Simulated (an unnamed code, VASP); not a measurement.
# PtS2 in two plane-wave programs, part 2 of 3

Aim: how closely do two programs agree when they are given the same cell, functional and k mesh? The cell is taken from a series of runs on this material, whose earlier steps may have relaxed, scaled, displaced or heated it; both programs get it as it stands.

VASP 6.6.1 and the unnamed code.

So far: Set-up; VASP: zone-centre phonons, PBEsol, pair 1.

### 3. The unnamed code: zone-centre phonons, PBEsol, pair 1

Level of this step: the unnamed code beside VASP: Kohn-Sham DFT, plane waves, PBEsol (unnamed code).

The unnamed code runs on its PAW soft_1 files.

The same cell, functional and mesh now go to the unnamed code, which takes its cutoff from its data sets.

input.yaml reads:

```yaml
crystal:
  lattice:
    - [3.5358486852, 0.0, 0.0]
    - [-1.7679243426, 3.1846201768, 0.0]
    - [0.0, 0.0, 29.504]
  atoms:
    - { symbol: Pt, position: [0.0, 0.0, 0.3389370933] }
    - { symbol: S, position: [0.3297614267, 0.6595228535, 0.3788203088] }
    - { symbol: S, position: [0.6702385733, 0.3404771465, 0.2990538778] }
  periodic: [true, true, false]
kpoints:
  mp_grid: { grid: [9, 9, 1] }
hamiltonian:
  xc: pbesol
  pseudopotentials: { kind: paw, paw: { folder: soft_1 }, xc_functional: pbe }
scf:
  occupations: { method: fixed }
output:
  eigenvalues: true
phonons:
  method: dfpt
```

The run is started by

```
$ dft run input.yaml --threads 4 --pin off --max-ram 16384MiB --backend cpu --events-out ev --progress --plain --runs-dir out
```

Numbers of over 12 decimals in the logs are rounded to 6 here.

What it wrote:

```text
Warning: crystal.symmetry: narrowed to the stabiliser of the run's FFT grids — unitary ops 4 → 2. A phonons.method: dfpt run fills in the rows of the dynamical matrix that it does not solve by its symmetry operations, which is exact only for operations that map its FFT grids onto themselves: filled in by any other, the frequencies could depend on the order in which like atoms are typed, or, by more than the grids' own error, on where the crystal sits among the grids' points. Excluded: 2 operations. The run can therefore solve more perturbations, solve them on more k-points, or both, and cost more. [rest of the remark cut]
Engine: dft, aarch64-unknown-linux-gnu
Pseudopotentials: kind: paw
Pseudopotential: Pt, paw, valence charge 18, recommended cutoff 420 eV (normal), soft_1/Pt.paw
Pseudopotential: S, paw, valence charge 6, recommended cutoff 420 eV (normal), soft_1/S.paw
Functional definition: PBEsol
  exchange = pbesol_x
  correlation = pbesol_c
Crystal: 3 atoms, lattice volume = 332.225 Å³
Basis set: ecut = 420 eV, 6441 PW (Γ), exchange–correlation on 60×60×400 points (8 copies of the dense FFT grid, shifted against one another)
Bands: 19, of which v1, the nominal top of the filled ones, is band 15 counted from 1 (14 counted from 0)
Symmetry: 4 space group operations
k-points: 25 of 81 (irreducible under 2 space group operations, time reversal used)
Non-local potential: Pt, projectors of the file, l = 0: 3, l = 1: 2, l = 2: 2, l = 3: 1
Non-local potential: S, projectors of the file, l = 0: 2, l = 1: 2, l = 2: 1
PAW form: soft (Blöchl's): semilocal exchange-correlation on the pseudo side does not see the compensation charge
PAW frozen core: Pt, regenerated for the run's functional, and the local potential with it (the file was generated under x = pbe(κ = 0.804, μ = 0.219515), c = pbe(β = 0.066725))
PAW frozen core: S, regenerated for the run's functional, and the local potential with it (the file was generated under x = pbe(κ = 0.804, μ = 0.219515), c = pbe(β = 0.066725))
PAW one-centre angular grid: Pt, 590 points (default); XC on 64 Gauss nodes
PAW one-centre angular grid: S, 110 points (default); XC on 64 Gauss nodes
Initial density: superposition of atomic densities (neutral atoms: chi_scale 0, normalization atom)
Initial wavefunctions: pseudopotential atomic-orbital guess
Functional: x = pbesol(κ = 0.804, μ = 0.123457), c = pbesol(β = 0.046)
SCF iter   1: F=—  HF=-14157.698360 eV  |F-HF|=—  |Δ(HF+E_count)|=         —  Δρ=4.14e-2  dr2=6.86e0  ethr=3.10e-3  ⟨swp⟩=7.8  Hψ=3118  notcnv=0  defer=48
preconditioner: auto → none  [insulator: Δε(μ)=1.661 eV  Ē_g=9.257 eV  n_scr=16 (ndim 8)  ℏωp=9.6 eV  f_vac=0.788  ε∞_Penn≈2.1]
SCF iter   2: F=—  HF=-14158.726370 eV  |F-HF|=—  |Δ(HF+E_count)|=    1.03e0  Δρ=4.18e-2  dr2=1.14e1  ethr=3.10e-3  ⟨swp⟩=5.4  Hψ=1835  notcnv=0  defer=50
SCF iter   3: F=—  HF=-14156.442109 eV  |F-HF|=—  |Δ(HF+E_count)|=    2.28e0  Δρ=1.18e-2  dr2=5.25e-1  ethr=3.10e-3  ⟨swp⟩=4.6  Hψ=1557  notcnv=0  defer=50
SCF iter   4: F=—  HF=-14156.345973 eV  |F-HF|=—  |Δ(HF+E_count)|=   9.61e-2  Δρ=3.18e-3  dr2=4.74e-2  ethr=1.75e-3  ⟨swp⟩=3.6  Hψ=1154  notcnv=0  defer=50
SCF iter   5: F=—  HF=-14156.335347 eV  |F-HF|=—  |Δ(HF+E_count)|=   1.06e-2  Δρ=8.79e-4  dr2=4.03e-3  ethr=1.58e-4  ⟨swp⟩=3.4  Hψ=1072  notcnv=0  defer=50
SCF iter   6: F=—  HF=-14156.334468 eV  |F-HF|=—  |Δ(HF+E_count)|=   8.80e-4  Δρ=8.70e-5  dr2=8.47e-5  ethr=1.34e-5  ⟨swp⟩=3.6  Hψ=1078  notcnv=0  defer=50
SCF iter   7: F=—  HF=-14156.334458 eV  |F-HF|=—  |Δ(HF+E_count)|=   1.01e-5  Δρ=3.22e-5  dr2=1.66e-6  ethr=2.82e-7  ⟨swp⟩=3.6  Hψ=1189  notcnv=0  defer=50
SCF iter   8: F=—  HF=-14156.334319 eV  |F-HF|=—  |Δ(HF+E_count)|=   1.39e-4  Δρ=6.01e-6  dr2=1.16e-7  ethr=5.53e-9  ⟨swp⟩=4.0  Hψ=1221  notcnv=0  defer=50
SCF iter   9: F=—  HF=-14156.334319 eV  |F-HF|=—  |Δ(HF+E_count)|=   8.95e-9  Δρ=1.48e-6  dr2=1.21e-8  ethr=3.87e-10  ⟨swp⟩=2.9  Hψ=879  notcnv=0  defer=50
SCF iter  10: F=—  HF=-14156.334319 eV  |F-HF|=—  |Δ(HF+E_count)|=  1.36e-10  Δρ=5.24e-7  dr2=1.61e-9  ethr=4.05e-11  ⟨swp⟩=2.4  Hψ=847  notcnv=0  defer=50
SCF iter  11: F=-14156.334319 eV  HF=-14156.334319 eV  |F-HF|=3.27e-11  |Δ(HF+E_count)|=  8.73e-11  Δρ=1.19e-7  dr2=2.59e-11  ethr=1.00e-12  ⟨swp⟩=26.4  Hψ=6739  notcnv=0
SCF 1 converged in 11 iterations: F = -14156.334319 eV  dr2 = 2.59e-11
  greatest PAW one-centre occupation: 1.000 electrons in one spin orbital (limit 2), on the Pt atom at site 0 (counted from 0), in its partial waves of l = 0
DFPT response loops at Γ: preconditioner auto → none (the input reference at scf.mixing.eps_inf says where Resta's filter doesn't serve); β = 0.50; Broyden in place of MSR1
SCF converged after 11 iterations
Free energy (F): -14156.334319 eV
Harris-Foulkes:  -14156.334319 eV  (|F-HF|=3.27e-11)
Internal energy: -14156.334319 eV  (E = F + TS)
E sigma→0 (E₀):  -14156.334319 eV
Fermi energy:    -6.322968 eV
--- Per-component energies (eV) ---
  E_band       = -809.967141
  E_kinetic    = 804.399462
  E_local      = -48294.579652  (includes V_loc(G=0)·N_el)
  E_nonlocal   = 275.463617
  E_hartree    = 23589.067933
  E_xc         = -405.754002
  E_vxc        = -434.360937  (∫ρ·V_xc dr)
  E_paw        = -10529.891011  (= ΣΔE_a)
  E_vpaw       = -339.026037  (= ΣTr[D̂ρ^β])
  E_aug_tail   = 0.001126  (compensation charges beyond the density's cutoff)
  E_ewald      = 20404.547278
  E_core_change = 0.410930  (= ΣΔE_core)
  E_smearing   = -0.000000  (= −TS)
  E_closure    = 0.000000  (closes the sum)
  Σ components = -14156.334319   (vs F -14156.334319, Δ=0.00e0)
--- Band table (eV; the first three rows and the last of 25) ---
  k-point 0: bands = [... 11 lower, -7.0658, -7.0551, -6.8158, -6.6198, -3.1410, -3.1378, -0.9314, -0.6956]
  k-point 1: bands = [... 11 lower, -7.8261, -6.7956, -6.5821, -6.4475, -3.8658, -3.3276, -0.5754, -0.3028]
  k-point 2: bands = [... 11 lower, -8.4283, -6.7278, -6.6319, -6.4937, -4.6990, -3.5519, -0.1083, 0.2074]
  k-point 24: bands = [... 11 lower, -8.4252, -8.0035, -7.5357, -6.4399, -4.4679, -3.8056, 0.1206, 1.0067]
--- Phonons (Γ-DFPT): 9 representative perturbations + reference, on 25 of 81 k-points (Σ response iterations 47) ---
  ASR residual: 1.591e-4 → 0.000e0 eV/Å²; symmetrization residual: 7.236e-6 eV/Å²
  The last average, over the group as it would stand without the narrowing to the FFT grids, took up to 6.590e-6 eV/Å² of the zone centre's force constants
  ASR residual per site (eV/Å²): 1.59e-4 1.12e-4 1.00e-4
  Γ frequencies (cm⁻¹): 0.00 0.00 0.00 289.33 295.89 300.07 311.04 323.81 325.67
  non-analytic LO–TO correction: not included (Born effective charges unavailable; polar crystals: no LO–TO splitting at Γ)
```

The job ended after 49 s (4 threads of Arm Neoverse V2, shared host; peak memory 1.1 GiB).

### 4. Side by side

Known differences besides the potentials themselves: fixed occupations in the unnamed code, narrow Gaussian smearing in VASP; the unnamed code cuts the interaction across the vacuum, VASP repeats the sheet without a dipole correction; the data sets hold 30 valence electrons in the unnamed code (on its PAW soft_1 files) and 22 in VASP; the cutoff is 420 eV in the unnamed code and 500 eV in VASP; the unnamed code makes its cores anew for this functional, VASP keeps those of its PBE data sets. Total energies have different zeros and are not compared.

The two programs side by side:

```tsv
quantity	unnamed code	VASP	difference
optical mode 1 (cm⁻¹)	289.3	288.6	+0.25 %
optical mode 2 (cm⁻¹)	295.9	296.1	-0.06 %
optical mode 3 (cm⁻¹)	300.1	299.4	+0.23 %
optical mode 4 (cm⁻¹)	311.0	311.2	-0.04 %
optical mode 5 (cm⁻¹)	323.8	324.7	-0.26 %
optical mode 6 (cm⁻¹)	325.7	326.0	-0.12 %
```

Modes are paired by rising frequency, not by their patterns, so a pair may set unlike modes beside each other; they are those without the splitting of longitudinal modes. Where the cell holds vacuum, a pressure given here is an average over it and none of the material.

### 5. VASP: zone-centre phonons, PBEsol, pair 2

Second derivatives magnify differences that forces hide, and they need a tight electronic threshold.

INCAR reads:

```
SYSTEM = PtS2
PREC = Accurate
ENCUT = 500
EDIFF = 1E-08
NELM = 120
ISMEAR = 0
SIGMA = 0.01
LREAL = .FALSE.
ALGO = Normal
GGA = PS
NBANDS = 17
LASPH = .TRUE.
LORBIT = 11
LWAVE = .FALSE.
LCHARG = .FALSE.
ISIF = 2
IBRION = 8
GGA_COMPAT = .FALSE.
EFERMI = MIDGAP
NELMDL = -8
KPAR = 2
```

POSCAR reads:

```
PtS2
1.0
    3.7126411196      0.0000000000      0.0000000000
   -1.8563205598      3.0621347853      0.0000000000
    0.0000000000      0.0000000000     29.5040000000
Pt S
1 2
Direct
    0.0000000000      0.0000000000      0.3389370933
    0.3378962924      0.6757925848      0.3784960233
    0.6621037076      0.3242074152      0.2993781633
```

KPOINTS reads:

```
Automatic mesh
0
Gamma
9 9 1
0 0 0
```

The projector-augmented-wave data sets are Pt and S (PBE family, release 64).

The run is started by

```
$ mpirun -np 2 vasp_std
```

What it wrote:

```text
[banner, memory and clock lines left out]
running    2 mpi-ranks, on    1 nodes
[...]
[... a notice as in an earlier step ...]

 LDA part: xc-table for (Slater+PW92), standard interpolation
 POSCAR, INCAR and KPOINTS ok, starting setup
[...]
entering main loop
       N       E                     dE             d eps       ncg     rms          rms(c)
DAV:   1     0.174117077334E+03    0.17412E+03   -0.66994E+03   850   0.872E+02
DAV:   2     0.224783574377E+01   -0.17187E+03   -0.16245E+03  1417   0.163E+02
DAV:   3    -0.178911737766E+02   -0.20139E+02   -0.20036E+02  1125   0.711E+01
DAV:   4    -0.182520410529E+02   -0.36087E+00   -0.36012E+00  1146   0.113E+01
[...]
DAV:  31    -0.168623037364E+02   -0.18940E-07   -0.57594E-11   955   0.873E-05    0.726E-05
DAV:  32    -0.168623037532E+02   -0.16746E-07   -0.18551E-11   921   0.648E-05    0.240E-05
DAV:  33    -0.168623037610E+02   -0.77848E-08    0.19747E-10   976   0.293E-05
   1 F= -.16862304E+02 E0= -.16862304E+02  d E =0.000000E+00
[...]
RMM:  18    -0.972920097398E-01    0.15431E-10    0.13451E-07  1539   0.310E-05    0.313E-07
RMM:  19    -0.972920084030E-01    0.13368E-08    0.13367E-07  1579   0.311E-05    0.166E-07
RMM:  20    -0.972920100159E-01   -0.16129E-08    0.12569E-07  1505   0.306E-05    0.935E-08
 first order change of Fermi-energy   0.24952E+00
 force on displaced ion       2 direction 2 :   0.000  -9.551  -0.239
 Linear response progress:
  Degree of freedom:   6/  6
       N       E                     dE             d eps       ncg     rms          rms(c)
RMM:   1    -0.142671435676E+00   -0.14267E+00   -0.30325E-03  2015   0.197E+00
RMM:   2    -0.139637310474E+00    0.30341E-02   -0.26578E-03  1408   0.328E-01    0.236E-01
RMM:   3    -0.139400928218E+00    0.23638E-03   -0.27804E-04  1435   0.868E-02    0.144E-01
RMM:   4    -0.139317305756E+00    0.83622E-04   -0.10435E-04  1507   0.632E-02    0.267E-02
[...]
RMM:  17    -0.139387265166E+00   -0.13357E-07    0.28085E-08  1663   0.552E-05    0.288E-06
RMM:  18    -0.139387287858E+00   -0.22692E-07   -0.74819E-08  1689   0.629E-05    0.203E-06
RMM:  19    -0.139387294384E+00   -0.65260E-08    0.30914E-08  1611   0.431E-05    0.112E-06
 first order change of Fermi-energy  -0.67016E+00
 force on displaced ion       2 direction 3 :   0.000  -0.234 -10.799
 Linear response finished
```

From OUTCAR (step 5):

```text
  Total       -3.1765491     -0.8855825     -0.0708766      0.0000000     -0.0044375      0.0000000
  in kB      -15.1732277     -4.2301076     -0.3385518      0.0000000     -0.0211961      0.0000000
  external PRESSURE =      -6.5806290 kB  Pullay stress =       0.0000000 kB

 POSITION                                       TOTAL-FORCE (eV/Angst)
 -----------------------------------------------------------------------------------
      0.00000      0.00000     10.00000         0.000000      0.000000      0.000000
      0.00000      2.06937     11.16715         0.000000     -0.001850     -0.017929
      1.85632      0.99277      8.83285        -0.000000      0.001850      0.017929
 -----------------------------------------------------------------------------------
    total drift:                               -0.000000     -0.000000     -0.000010

[... 1 part as in an earlier step ...]

[... 1 further part left out ...]
```

### 6. The unnamed code: zone-centre phonons, PBEsol, pair 2

The same cell, functional and mesh now go to the unnamed code, which takes its cutoff from its data sets.

The cell is taken from a series of runs on this material, whose earlier steps may have relaxed, scaled, displaced or heated it; both programs get it as it stands.

input.yaml, the sections that differ from step 3:

```yaml
crystal:
  lattice:
    - [3.7126411196, 0.0, 0.0]
    - [-1.8563205598, 3.0621347853, 0.0]
    - [0.0, 0.0, 29.504]
  atoms:
    - { symbol: Pt, position: [0.0, 0.0, 0.3389370933] }
    - { symbol: S, position: [0.3378962924, 0.6757925848, 0.3784960233] }
    - { symbol: S, position: [0.6621037076, 0.3242074152, 0.2993781633] }
  periodic: [true, true, false]
# kpoints, hamiltonian, scf, output, phonons: as in step 3
```

The run is started by

```
$ dft run input.yaml --threads 4 --pin off --max-ram 16384MiB --backend cpu --events-out ev --progress --plain --runs-dir out
```

What it wrote:

```text
[...]
Crystal: 3 atoms, lattice volume = 335.419 Å³
Basis set: ecut = 420 eV, 6495 PW (Γ), exchange–correlation on 60×60×400 points (8 copies of the dense FFT grid, shifted against one another)
Bands: 19, of which v1, the nominal top of the filled ones, is band 15 counted from 1 (14 counted from 0)
Symmetry: 4 space group operations
[...]
k-point 2: bands = [... 11 lower, -8.2670, -6.9727, -6.6514, -6.2286, -4.6432, -3.6254, -0.2682, 0.2429]
  k-point 24: bands = [... 11 lower, -8.7719, -7.7494, -7.5400, -6.5238, -4.3389, -4.1758, 0.5524, 1.0123]
[...]
ASR residual: 5.076e-4 → 0.000e0 eV/Å²; symmetrization residual: 9.459e-6 eV/Å²
[...]
ASR residual per site (eV/Å²): 5.08e-4 1.65e-4 1.51e-4
  Γ frequencies (cm⁻¹): 0.00 0.00 0.00 284.85 289.06 300.63 307.20 323.31 323.67
[...]
[key lines of the parts left out:]
SCF converged after 11 iterations
Free energy (F): -14156.308049 eV
Fermi energy:    -6.228610 eV
```

Run time: 49 s. Hardware: 4 threads of Arm Neoverse V2, shared host; peak memory 1.1 GiB.

### 7. Comparison

What differs besides the data sets and the points named for the pairs above, as far as they apply: the data sets hold 30 valence electrons in the unnamed code (on its PAW soft_1 files) and 22 in VASP. Total energies have different zeros and are not compared.

The two programs side by side:

```tsv
quantity	unnamed code	VASP	difference
optical mode 1 (cm⁻¹)	284.9	284.1	+0.26 %
optical mode 2 (cm⁻¹)	289.1	289.1	-0.02 %
optical mode 3 (cm⁻¹)	300.6	300.0	+0.22 %
optical mode 4 (cm⁻¹)	307.2	307.4	-0.07 %
optical mode 5 (cm⁻¹)	323.3	323.7	-0.12 %
optical mode 6 (cm⁻¹)	323.7	324.5	-0.26 %
```

Modes are paired by rising frequency, not by their patterns, so a pair may set unlike modes beside each other; they are those without the splitting of longitudinal modes. Where the cell holds vacuum, a pressure given here is an average over it and none of the material.

[end of part 2 of 3]

[Lines on the potential files, build, host, timing and source positions are cut from VASP's logs without a mark.]

[Logs are printed without paths, hosts, clocks, repeated set-up lines and the standing remarks that a program may print on its own settings, such as how far it seeks lower states.]

[Hosts, paths, dates, database ids (printed as entryN), source tags and the programs' standing remarks are cut or masked in the printed files.]

[VASP runs that did not converge can be left out without a line of their own.]
